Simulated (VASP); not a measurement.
Computed with PBEsol GGA, VASP's PBE PAW potentials (set 64) (plane waves; VASP).

A VASP calculation is set up with these files.

**POSCAR**
```
Ge
1
    5.6637115316     0.0000000000     0.0000000000
    0.0000000000     4.0321531400     0.0000000000
    0.0000000000     0.0000000000     4.0160245274
Ge
4
Direct
  0.0000000000   0.0000000000   0.0000000000
  0.2500000000   0.0000000000   0.5000000000
  0.5000000000   0.5000000000   0.5000000000
  0.7500000000   0.5000000000   0.0000000000
```

**INCAR**
```
# general
SYSTEM              = Ge
PREC                = Accurate
ENCUT               = 500
LREAL               = .False.   # projection in real space or not
LASPH               = .True.

# electronic loop
EDIFF               = 1E-6   # SCF stop (eV)
NELM                = 100   # most electronic steps
ALGO                = Normal   # blocked Davidson
LMAXMIX             = 4

# smearing
ISMEAR              = 0
SIGMA               = 0.05   # width (eV)

# functional
GGA                 = PS   # PBEsol

# ions
IBRION              = 2   # conjugate gradients
NSW                 = 30   # most ionic steps
ISIF                = 3   # ions, shape and volume
EDIFFG              = -0.01   # ionic stop

# output
LWAVE               = .False.
LCHARG              = .False.

# other
LATTICE_CONSTRAINTS = .FALSE. .FALSE. .TRUE.
```

KPOINTS:
```
Automatic mesh
0
Gamma
4 6 6
0 0 0
```

POTCAR, in this order: Ge_d (PBE.64 set). Program: vasp_std.

What VASP printed:

File OUTCAR:
```
 ion  position               nearest neighbor table
   1  0.000  0.000  0.000-   2 2.46   2 2.46   4 2.46   4 2.46
   2  0.250  0.000  0.500-   1 2.46   1 2.46   3 2.46   3 2.46
   3  0.500  0.500  0.500-   4 2.46   4 2.46   2 2.46   2 2.46
   4  0.750  0.500  0.000-   3 2.46   3 2.46   1 2.46   1 2.46
  LATTYP: Found a simple orthorhombic cell.
 ALAT       =     4.0160245274
 B/A-ratio  =     1.0040160643
 C/A-ratio  =     1.4102781228
 Subroutine PRICEL returns following result:
  LATTYP: Found a body centered orthorhombic cell.
 ALAT       =     4.0160245274
 B/A-ratio  =     1.0040160643
 C/A-ratio  =     1.4102781228
 Subroutine GETGRP returns: Found  8 space group operations
The static configuration has the point symmetry C_2v.
 The point group associated with its full space group is D_2h.
The dynamic configuration has the point symmetry C_2v.
 Subroutine INISYM returns: Found  8 space group operations
 Subroutine IBZKPT returns following result:
 Found     48 irreducible k-points:

 Following reciprocal coordinates:
            Coordinates               Weight
  0.000000  0.000000  0.000000      1.000000
  0.250000  0.000000  0.000000      2.000000
  0.500000  0.000000  0.000000      1.000000
  0.000000  0.166667  0.000000      2.000000
  0.250000  0.166667  0.000000      4.000000
  0.500000  0.166667  0.000000      2.000000
  0.000000  0.333333  0.000000      2.000000
  0.250000  0.333333  0.000000      4.000000
  0.500000  0.333333  0.000000      2.000000
  0.000000  0.500000  0.000000      1.000000
  0.250000  0.500000  0.000000      2.000000
  0.500000  0.500000  0.000000      1.000000
  0.000000  0.000000  0.166667      2.000000
  0.250000  0.000000  0.166667      4.000000
  0.500000  0.000000  0.166667      2.000000
  0.000000  0.166667  0.166667      4.000000
...
```

OSZICAR:
```
       N       E                     dE             d eps       ncg     rms          rms(c)
DAV:   1     0.482047842010E+03    0.48205E+03   -0.28445E+04  3512   0.458E+03
DAV:   2     0.619613925768E+02   -0.42009E+03   -0.41376E+03  3168   0.821E+02
DAV:   3    -0.160103603398E+02   -0.77972E+02   -0.77261E+02  3630   0.213E+02
DAV:   4    -0.199277353085E+02   -0.39174E+01   -0.39120E+01  3594   0.574E+01
DAV:   5    -0.200095030520E+02   -0.81768E-01   -0.81749E-01  3695   0.924E+00    0.457E+00
DAV:   6    -0.198147612085E+02    0.19474E+00   -0.10207E-01  3962   0.311E+00    0.261E+00
DAV:   7    -0.197129933502E+02    0.10177E+00   -0.14837E-01  3388   0.300E+00    0.204E-01
DAV:   8    -0.197154062597E+02   -0.24129E-02   -0.17832E-02  3652   0.154E+00    0.966E-02
DAV:   9    -0.197157918808E+02   -0.38562E-03   -0.39592E-04  3899   0.128E-01    0.331E-02
DAV:  10    -0.197158431289E+02   -0.51248E-04   -0.93170E-05  3954   0.113E-01    0.739E-03
DAV:  11    -0.197158465350E+02   -0.34061E-05   -0.70609E-06  2986   0.208E-02    0.193E-03
DAV:  12    -0.197158467290E+02   -0.19394E-06   -0.60542E-07  2327   0.985E-03
   1 F= -.19715847E+02 E0= -.19715529E+02  d E =-.197158E+02
       N       E                     dE             d eps       ncg     rms          rms(c)
DAV:   1    -0.197165251700E+02   -0.67863E-03   -0.65267E-02  4462   0.214E+00    0.155E-01
DAV:   2    -0.197161778648E+02    0.34731E-03   -0.21397E-03  3652   0.673E-01    0.883E-02
DAV:   3    -0.197159609272E+02    0.21694E-03   -0.52186E-04  4204   0.324E-01    0.146E-02
DAV:   4    -0.197159647030E+02   -0.37758E-05   -0.15147E-04  3392   0.164E-01    0.910E-03
DAV:   5    -0.197159623633E+02    0.23397E-05   -0.65020E-06  3592   0.333E-02    0.317E-03
DAV:   6    -0.197159621813E+02    0.18207E-06   -0.10427E-06  1910   0.120E-02
   2 F= -.19715962E+02 E0= -.19715646E+02  d E =-.115452E-03
       N       E                     dE             d eps       ncg     rms          rms(c)
DAV:   1    -0.197159784998E+02   -0.16136E-04   -0.15484E-03  4384   0.329E-01    0.240E-02
DAV:   2    -0.197159701745E+02    0.83253E-05   -0.51585E-05  3635   0.104E-01    0.136E-02
DAV:   3    -0.197159650682E+02    0.51063E-05   -0.12384E-05  4104   0.502E-02    0.225E-03
DAV:   4    -0.197159653154E+02   -0.24719E-06   -0.34883E-06  2864   0.252E-02
   3 F= -.19715965E+02 E0= -.19715649E+02  d E =-.118586E-03
```

File OUTCAR:
```
------------------------ aborting loop because EDIFF is reached ----------------------------------------
  FORCE on cell =-STRESS in cart. coord.  units (eV):
  Direction    XX          YY          ZZ          XY          YZ          ZX
  --------------------------------------------------------------------------------------
  Total       -0.1733863     -0.1776149      0.0145511      0.0000000      0.0000000      0.0000000
  in kB       -3.0267732     -3.1005916      0.2540167      0.0000000      0.0000000      0.0000000
  external PRESSURE =      -1.9577827 kB  Pullay stress =       0.0000000 kB
  volume of cell :       91.78
      direct lattice vectors                 reciprocal lattice vectors
     5.663711532  0.000000000  0.000000000     0.176562665  0.000000000  0.000000000
     0.000000000  4.032153140  0.000000000     0.000000000  0.248006453  0.000000000
     0.000000000  0.000000000  4.018900172     0.000000000  0.000000000  0.248824295
 POSITION                                       TOTAL-FORCE (eV/Angst)
 -----------------------------------------------------------------------------------
      5.66227      0.00000      0.00000        -0.005561      0.000000      0.000000
      1.41737      0.00000      2.00945         0.005561      0.000000     -0.000000
      2.83041      2.01608      2.00945        -0.005561     -0.000000      0.000000
      4.24923      2.01608      0.00000         0.005561      0.000000     -0.000000
 -----------------------------------------------------------------------------------
    total drift:                                0.000000      0.000000     -0.000000
  FREE ENERGIE OF THE ION-ELECTRON SYSTEM (eV)
  ---------------------------------------------------
  free  energy   TOTEN  =       -19.7159653154 eV

  energy  without entropy=      -19.7153318368  energy(sigma->0) =      -19.71564858

 reached required accuracy - stopping structural energy minimisation
```
(Selected blocks of OUTCAR.)

CONTCAR:
```
Ge
   1.00000000000000
     5.6637115315999997    0.0000000000000000    0.0000000000000000
     0.0000000000000000    4.0321531400000001    0.0000000000000000
     0.0000000000000000    0.0000000000000000    4.0189001720338640
  Ge
     4
Direct
     0.9997446780844623    0.0000000000000000    0.0000000000000000
     0.2502553219155377    0.0000000000000000    0.5000000000000000
     0.4997446780844623    0.5000000000000000    0.5000000000000000
     0.7502553219155377    0.5000000000000000    0.0000000000000000
```

The compound is Ge in the diamond structure. This cell is a strained (110) film: the in-plane lengths are held at 5.664 and 4.032 Å, and only the third length relaxes. The 4×6×6 mesh is coarse for Ge, whose gap nearly closes at this level, so the stresses and the relaxed length may shift on a denser mesh. Symmetry was kept, so distortions that lower it aren't found.
